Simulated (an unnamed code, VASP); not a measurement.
# PtSe2 in two plane-wave programs, part 2 of 2

Aim: how closely do two programs agree when they are given the same cell, functional and k mesh? The cell is generated by rule, not measured, and may not be a known phase. The cell is taken from a series of runs on this material, whose earlier steps may have relaxed, scaled, displaced or heated it; both programs get it as it stands.

VASP 6.6.1 and the unnamed code.

So far. Step 2 (VASP: single point, LDA, pair 1): The run ends at a pressure of -0.06 GPa, with forces up to 0.45 eV/Å. Step 3 (unnamed code: single point, LDA, pair 1): The run ends at a pressure of -0.33 GPa, with forces up to 0.45 eV/Å.

## (5) VASP: single point, LDA, pair 2

Level of this step: LDA; plane waves and PAW (Pt, Se); invented cell (VASP).

A single point takes one fixed geometry, so differences don't come from the geometry; what else differs is listed under the comparison.

Input file INCAR:

```
SYSTEM = PtSe2
PREC = Accurate
ENCUT = 500
EDIFF = 1E-06
NELM = 120
ISMEAR = 1
SIGMA = 0.2
LREAL = .FALSE.
ALGO = Normal
GGA = PW92
NBANDS = 56
LASPH = .TRUE.
LORBIT = 11
LWAVE = .FALSE.
LCHARG = .FALSE.
ISIF = 2
GGA_COMPAT = .FALSE.
KPAR = 2
```

Input file POSCAR:

```
PtSe2
1.0
    0.0000000000      0.0000000000      3.9630057640
    5.6340289577      0.0000000000      0.0000000000
    0.0000000000     11.2680579154      0.0000000000
Pt Se
4 8
Direct
    0.0000000000      0.0113677615      0.0050957667
    0.0000000000      0.9886322385      0.4949042333
    0.5000000000      0.5075182145      0.2466298495
    0.5000000000      0.4924817855      0.7533701505
    0.0000000000      0.2909504172      0.1655424914
    0.0000000000      0.3287924308      0.6443289326
    0.0000000000      0.6758270312      0.3515216680
    0.0000000000      0.7044301208      0.8386069081
    0.5000000000      0.7832271161      0.0807914033
    0.5000000000      0.8365157318      0.6093371727
    0.5000000000      0.2137177436      0.4164643383
    0.5000000000      0.1665394084      0.8934070857
```

Input file KPOINTS:

```
Automatic mesh
0
Gamma
10 6 4
0 0 0
```

The projector-augmented-wave data sets are Pt and Se (LDA family, release 64).

Command:

```bash
mpirun -np 2 vasp_std
```

Numbers of over 12 decimals in the logs are rounded to 6 here.

The log of the run:

```text
[banner, memory and clock lines left out]
running    2 mpi-ranks, on    1 nodes
[...]
[... a notice as in an earlier step ...]

 LDA part: xc-table for (Slater(with rela. corr.)+PW92), standard interpolation
 POSCAR, INCAR and KPOINTS ok, starting setup
[...]
entering main loop
       N       E                     dE             d eps       ncg     rms          rms(c)
DAV:   1     0.506617387273E+03    0.50662E+03   -0.38957E+04  9416   0.136E+03
DAV:   2    -0.301290023278E+02   -0.53675E+03   -0.51736E+03 11072   0.262E+02
DAV:   3    -0.677083365045E+02   -0.37579E+02   -0.36316E+02 11144   0.662E+01
DAV:   4    -0.684946385414E+02   -0.78630E+00   -0.78195E+00 10928   0.103E+01
[...]
DAV:  15    -0.646063380268E+02    0.28255E-05   -0.40750E-05 10408   0.317E-02    0.142E-02
DAV:  16    -0.646063365132E+02    0.15136E-05   -0.33657E-06  7920   0.918E-03    0.817E-03
DAV:  17    -0.646063360703E+02    0.44298E-06   -0.24553E-06  6112   0.579E-03
   1 F= -.64606336E+02 E0= -.64605321E+02  d E =-.304380E-02
```

Parts of OUTCAR (step 5):

```text
  Total       -0.0476230      0.4159900     -2.7065245      0.8125726      0.0000000      0.0000000
  in kB       -0.3032737      2.6491137    -17.2357305      5.1746374      0.0000000      0.0000000
  external PRESSURE =      -4.9632968 kB  Pullay stress =       0.0000000 kB

 POSITION                                       TOTAL-FORCE (eV/Angst)
 -----------------------------------------------------------------------------------
      0.06405      0.05742      0.00000         0.203274      0.131578      0.000000
      5.56998      5.57661      0.00000         0.025419      0.075795      0.000000
      2.85937      2.77904      1.98150         0.282416     -0.249409      0.000000
      2.77466      8.48902      1.98150        -0.075865      0.026438      0.000000
      1.63922      1.86534      0.00000        -0.237980      0.476181      0.000000
      1.85243      7.26034      0.00000         0.257125     -0.252085      0.000000
      3.80763      3.96097      0.00000        -0.381114      0.103961      0.000000
      3.96878      9.44947      0.00000         0.127995     -0.118293      0.000000
      4.41272      0.91036      1.98150        -0.222363     -0.464473      0.000000
      4.71295      6.86605      1.98150         0.347382      0.183989      0.000000
      1.20409      4.69274      1.98150         0.129440      0.248901      0.000000
      0.93829     10.06696      1.98150        -0.455727     -0.162584      0.000000
 -----------------------------------------------------------------------------------
    total drift:                               -0.000035      0.000042      0.000000

  FREE ENERGIE OF THE ION-ELECTRON SYSTEM (eV)
  ---------------------------------------------------
  free  energy   TOTEN  =       -64.6063360703 eV

  energy  without entropy=      -64.6032922704  energy(sigma->0) =      -64.60532147

[... 2 parts as in an earlier step ...]

[... 1 further part left out ...]
[key lines of the parts left out:]
E-fermi :   5.5419
```

The run ends at a pressure of -0.50 GPa, with forces up to 0.53 eV/Å.

## (6) the unnamed code: single point, LDA, pair 2

The same cell, functional (in two slightly different forms), mesh and smearing now go to the unnamed code, which takes its cutoff from its data sets.

The cell is taken from a series of runs on this material, whose earlier steps may have relaxed, scaled, displaced or heated it; both programs get it as it stands.

Input file input.yaml:

```yaml
crystal:
  lattice:
    - [0.0, 0.0, 3.963005764]
    - [5.6340289577, 0.0, 0.0]
    - [0.0, 11.2680579154, 0.0]
  atoms:
    - { symbol: Pt, position: [0.0, 0.0113677615, 0.0050957667] }
    - { symbol: Pt, position: [0.0, -0.0113677615, 0.4949042333] }
    - { symbol: Pt, position: [0.5, 0.5075182145, 0.2466298495] }
    - { symbol: Pt, position: [0.5, 0.4924817855, 0.7533701505] }
    - { symbol: Se, position: [0.0, 0.2909504172, 0.1655424914] }
    - { symbol: Se, position: [0.0, 0.3287924308, 0.6443289326] }
    - { symbol: Se, position: [0.0, 0.6758270312, 0.351521668] }
    - { symbol: Se, position: [0.0, 0.7044301208, 0.8386069081] }
    - { symbol: Se, position: [0.5, 0.7832271161, 0.0807914033] }
    - { symbol: Se, position: [0.5, 0.8365157318, 0.6093371727] }
    - { symbol: Se, position: [0.5, 0.2137177436, 0.4164643383] }
    - { symbol: Se, position: [0.5, 0.1665394084, 0.8934070857] }
kpoints:
  mp_grid: { grid: [10, 6, 4] }
hamiltonian:
  xc: lda
scf:
  occupations: { method: methfessel_paxton, width: 0.2 }
output:
  forces: true
  stress: true
  eigenvalues: true
```

Command:

```bash
dft run input.yaml --threads 8 --pin off --max-ram 14336MiB --backend cpu --events-out ev --progress --plain --runs-dir out
```

The log of the run:

```text
[...]
Crystal: 12 atoms, lattice volume = 251.590 Å³
Basis set: ecut = 420 eV, 4919 PW (Γ)
Bands: 120, of which v1, the nominal top of the filled ones, is band 100 counted from 1 (99 counted from 0)
Symmetry: 2 space group operations
[...]
k-points: 84 of 240 (time reversal used)
[...]
k-point 0: bands = [... 96 lower, 11.0556, 11.1918, 12.0756, 12.1837, 12.2608, 13.6613, 13.7725, 13.9088, ... 16 higher]
  k-point 1: bands = [... 96 lower, 11.0313, 11.3500, 11.7218, 12.1183, 12.3590, 13.4300, 13.6731, 13.9585, ... 16 higher]
  k-point 2: bands = [... 96 lower, 11.0242, 11.2543, 11.6372, 11.8848, 12.6253, 13.0749, 13.7137, 13.9417, ... 16 higher]
  k-point 83: bands = [... 96 lower, 11.1785, 11.2017, 11.2481, 11.3651, 11.8357, 11.8707, 11.9221, 12.0875, ... 16 higher]
[key lines of the parts left out:]
SCF converged after 8 iterations
Free energy (F): -92047.349946 eV
Fermi energy:    11.799752 eV
P = ⅓ Tr σ = -0.7567 GPa (-7.567 kbar)
```

Elapsed: 62 s, on 8 threads of Arm Neoverse N1, shared host; peak memory 2.4 GiB.

The run ends at a pressure of -0.76 GPa, with forces up to 0.53 eV/Å.

## (7) Side by side

What differs besides the data sets and the points named for the pairs above, as far as they apply: the data sets hold 200 valence electrons in the unnamed code (on its default PAW (the set named soft_2) files) and 88 in VASP. Total energies have different zeros and are not compared.

Both answers:

```csv
quantity,unnamed code,VASP,difference
pressure (GPa),-0.76,-0.50,-0.26
```

Forces on 9 of the 12 atoms, those with the largest forces and the largest differences (eV/Å; atoms numbered as in POSCAR):

```csv
atom,"unnamed code x, y, z","VASP x, y, z"
Pt1,"0.213, 0.142, 0.000","0.203, 0.132, 0.000"
Pt2,"0.019, 0.068, 0.000","0.025, 0.076, 0.000"
Pt3,"0.290, -0.258, 0.000","0.282, -0.249, 0.000"
Se5,"-0.241, 0.477, 0.000","-0.238, 0.476, 0.000"
Se6,"0.264, -0.247, 0.000","0.257, -0.252, 0.000"
Se7,"-0.384, 0.108, 0.000","-0.381, 0.104, 0.000"
Se9,"-0.222, -0.466, 0.000","-0.222, -0.464, 0.000"
Se10,"0.353, 0.180, 0.000","0.347, 0.184, 0.000"
Se12,"-0.460, -0.165, 0.000","-0.456, -0.163, 0.000"
```

The forces differ by 4.7 meV/Å r.m.s., which is 2.3 % of the r.m.s. force of 0.207 eV/Å (both taken over all components).

## (8) Results

```yaml
r_m_s_force_difference_single_point_lda_pair_1: 4.2 meV/Å
r_m_s_force_difference_single_point_lda_pair_2: 2.3 % of the r.m.s. force
```

The r.m.s. force difference is 2.3 % of the r.m.s. force (single point, LDA, pair 2), within the 3 % picked in this series as the mark of a large difference. The data sets hold unlike numbers of valence electrons (200 in the unnamed code and 88 in VASP), so part of the differences may come from the potentials. Such differences can come from data sets, numerical settings and the points named under the comparisons, not from the functional's error against experiment.

[Lines on the potential files, build, host, timing and source positions are cut from VASP's logs without a mark.]

[Logs are printed without paths, hosts, clocks, repeated set-up lines and the standing remarks that a program may print on its own settings, such as how far it seeks lower states.]

[Hosts, paths, dates, database ids (printed as entryN), source tags and the programs' standing remarks are cut or masked in the printed files.]

[VASP runs that did not converge can be left out without a line of their own.]
